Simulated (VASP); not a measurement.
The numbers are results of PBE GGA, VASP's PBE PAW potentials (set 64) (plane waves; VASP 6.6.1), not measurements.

Input for VASP

**INCAR**
```
SYSTEM=Gd
PREC=Accurate; ENCUT=480; LREAL=.FALSE.
LASPH=.TRUE.
EDIFF=1E-7; NELM=100; ALGO=Normal
LMAXMIX=6
ISMEAR=1; SIGMA=0.1
GGA=PE
ISIF=2
LWAVE=.FALSE.; LCHARG=.FALSE.
```

**KPOINTS**
```
Regular mesh
0
G
10 10 6
```

### POSCAR
```
Gd
1
    1.8273845552    -3.1651226744    -0.0000000000
    1.8273845552     3.1651226744     0.0000000000
    0.0000000000    -0.0000000000     5.7100685706
Gd
2
Direct
  0.3538541322   0.6871881322   0.2500000000
  0.6666670000   0.3333330000   0.7500000000
```

POTCAR, in this order: Gd_3 (PBE.64 set). Program: vasp_std.

The 4f electrons are frozen in the core of the lanthanide potential, so the 4f levels and their magnetism are missing. The run is not spin-polarised, whereas real Gd is a ferromagnetic metal.

### Question
Predict the energy per atom (σ→0), largest force, band gap (on the k-mesh).

### Answer

```yaml
energy per atom (σ→0): -4.581 eV/atom
band gap (on the k-mesh): none (metal, semimetal or under 0.01 eV)
largest_force: 0.00144 Ha/bohr
```

File OSZICAR:
```
...
DAV:   6    -0.915378538039E+01   -0.41647E-03   -0.21830E-02  5958   0.119E+00    0.136E+01
DAV:   7    -0.916197950364E+01   -0.81941E-02   -0.39642E-02  5848   0.160E+00    0.213E-01
DAV:   8    -0.916165352773E+01    0.32598E-03   -0.22382E-03  6218   0.353E-01    0.587E-02
DAV:   9    -0.916166317927E+01   -0.96515E-05   -0.21544E-04  6761   0.108E-01    0.363E-02
DAV:  10    -0.916165763630E+01    0.55430E-05   -0.32431E-05  6278   0.402E-02    0.435E-02
DAV:  11    -0.916165932918E+01   -0.16929E-05   -0.56562E-06  5968   0.169E-02    0.399E-03
DAV:  12    -0.916165942617E+01   -0.96988E-07   -0.31852E-07  6665   0.384E-03
   1 F= -.91616594E+01 E0= -.91622165E+01  d E =0.167113E-02
```

The compound is Gd in the hcp structure. This cell was strained or had an atom moved on purpose.
